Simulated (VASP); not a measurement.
OSZICAR of a VASP run on MnSb (NiAs type):

**OSZICAR**
```
       N       E                     dE             d eps       ncg     rms          rms(c)
DAV:   1     0.320156357551E+03    0.32016E+03   -0.19073E+04  5472   0.145E+03
DAV:   2    -0.192963570536E+01   -0.32209E+03   -0.31194E+03  4971   0.394E+02
DAV:   3    -0.185741709583E+02   -0.16645E+02   -0.16042E+02  5918   0.969E+01
DAV:   4    -0.189603771766E+02   -0.38621E+00   -0.38461E+00  5239   0.140E+01
DAV:   5    -0.189678795944E+02   -0.75024E-02   -0.75004E-02  5617   0.235E+00    0.147E+01
DAV:   6    -0.205715077092E+02   -0.16036E+01   -0.34029E+01  5153   0.575E+01    0.197E+01
DAV:   7    -0.171151034508E+02    0.34564E+01   -0.14082E+01  5009   0.405E+01    0.569E+00
DAV:   8    -0.171919043583E+02   -0.76801E-01   -0.75197E-01  4943   0.460E+00    0.274E+00
DAV:   9    -0.171904416707E+02    0.14627E-02   -0.18759E-01  5166   0.354E+00    0.127E+00
DAV:  10    -0.171946653397E+02   -0.42237E-02   -0.15735E-02  5241   0.859E-01    0.771E-01
DAV:  11    -0.171948812126E+02   -0.21587E-03   -0.19166E-03  5423   0.354E-01    0.428E-01
DAV:  12    -0.171949391877E+02   -0.57975E-04   -0.85272E-04  5684   0.264E-01    0.187E-01
DAV:  13    -0.171949381536E+02    0.10341E-05   -0.18396E-04  5080   0.112E-01    0.102E-01
DAV:  14    -0.171949573658E+02   -0.19212E-04   -0.33233E-05  5441   0.479E-02    0.371E-02
DAV:  15    -0.171949547837E+02    0.25821E-05   -0.88720E-06  5068   0.250E-02    0.134E-02
DAV:  16    -0.171949555188E+02   -0.73511E-06   -0.71625E-07  5052   0.644E-03    0.369E-03
DAV:  17    -0.171949550499E+02    0.46890E-06   -0.13547E-07  2813   0.315E-03    0.169E-03
DAV:  18    -0.171949550364E+02    0.13507E-07   -0.22375E-08  2439   0.124E-03
   1 F= -.17194955E+02 E0= -.17195437E+02  d E =-.171950E+02  mag=     6.2075
       N       E                     dE             d eps       ncg     rms          rms(c)
DAV:   1    -0.171954671454E+02   -0.51210E-03   -0.13445E-02  4902   0.894E-01    0.152E-01
DAV:   2    -0.171951641091E+02    0.30304E-03   -0.63184E-04  5492   0.248E-01    0.866E-02
DAV:   3    -0.171950944822E+02    0.69627E-04   -0.33434E-04  5226   0.202E-01    0.727E-02
DAV:   4    -0.171950514756E+02    0.43007E-04   -0.11983E-04  5353   0.106E-01    0.180E-02
DAV:   5    -0.171950528520E+02   -0.13764E-05   -0.69126E-06  4934   0.187E-02    0.703E-03
DAV:   6    -0.171950519294E+02    0.92261E-06   -0.61409E-07  5095   0.649E-03    0.340E-03
DAV:   7    -0.171950515401E+02    0.38928E-06   -0.15466E-07  3227   0.387E-03    0.143E-03
DAV:   8    -0.171950514999E+02    0.40209E-07   -0.21731E-08  2419   0.142E-03
   2 F= -.17195051E+02 E0= -.17195531E+02  d E =-.964635E-04  mag=     6.2074
       N       E                     dE             d eps       ncg     rms          rms(c)
DAV:   1    -0.171953434161E+02   -0.29188E-03   -0.84003E-03  4900   0.706E-01    0.120E-01
DAV:   2    -0.171951559181E+02    0.18750E-03   -0.39245E-04  5492   0.196E-01    0.683E-02
DAV:   3    -0.171951108090E+02    0.45109E-04   -0.20882E-04  5225   0.160E-01    0.574E-02
DAV:   4    -0.171950842390E+02    0.26570E-04   -0.74846E-05  5344   0.838E-02    0.142E-02
DAV:   5    -0.171950852552E+02   -0.10162E-05   -0.43063E-06  4934   0.148E-02    0.553E-03
DAV:   6    -0.171950845631E+02    0.69213E-06   -0.38535E-07  4484   0.513E-03    0.268E-03
DAV:   7    -0.171950842613E+02    0.30178E-06   -0.96205E-08  2473   0.317E-03    0.112E-03
DAV:   8    -0.171950842330E+02    0.28286E-07   -0.17275E-08  2413   0.125E-03
   3 F= -.17195084E+02 E0= -.17195561E+02  d E =-.129197E-03  mag=     6.2072
```

**Question.** Which electronic solver shows in the log?

**Answer.** It is blocked Davidson (ALGO = Normal, or the opening steps of other solvers). The INCAR had ALGO = Normal.

**Question.** How was spin treated?

**Answer.** Collinear spin (ISPIN = 2): the summary line carries one mag value, 6.21 μB in the cell.

**Question.** Can the final energy be trusted as converged?

**Answer.** Self-consistency was reached. It stopped with EDIFF = 1E-7, NELM = 100, NSW = 30 and EDIFFG = -0.01 after 3 ionic steps (rev-vdW-DF2, plane waves, VASP's PBE PAW potentials (set 64)).

The compound is MnSb in the NiAs type structure. This cell is one point of a volume scan, at 1.03 of the reference volume. Symmetry was kept, so distortions that lower it aren't found.
